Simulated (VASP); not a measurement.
AlAs (zinc blende): the PBEsol gap over mesh and path against the volume, with the cell scaled uniformly; PBEsol's own equilibrium is at 22.921 Å³/atom. VASP (PAW), 400 eV cut-off, 9×9×9 Γ-centred mesh, Gaussian smearing of 0.050 eV, potentials Al As.  Fit the value as a straight line in ln V.

```csv
V (Å³/atom),PBEsol gap over mesh and path (eV)
20.171,1.093
20.858,1.163
21.546,1.226
22.234,1.285
22.921,1.338
23.609,1.387
```

Problem. Fit the rows as the text says and predict the value at 24.297.

Solution. The slope against ln V is 1.87 eV, the volume deformation potential of this gap. The line misses the rows by up to 0.006 and gives 1.446 at 24.297. The run gave 1.432, -0.014 from the line.

Left out are failed runs and those whose mesh is unfit for this quantity.

The compound is AlAs in the zinc blende structure.
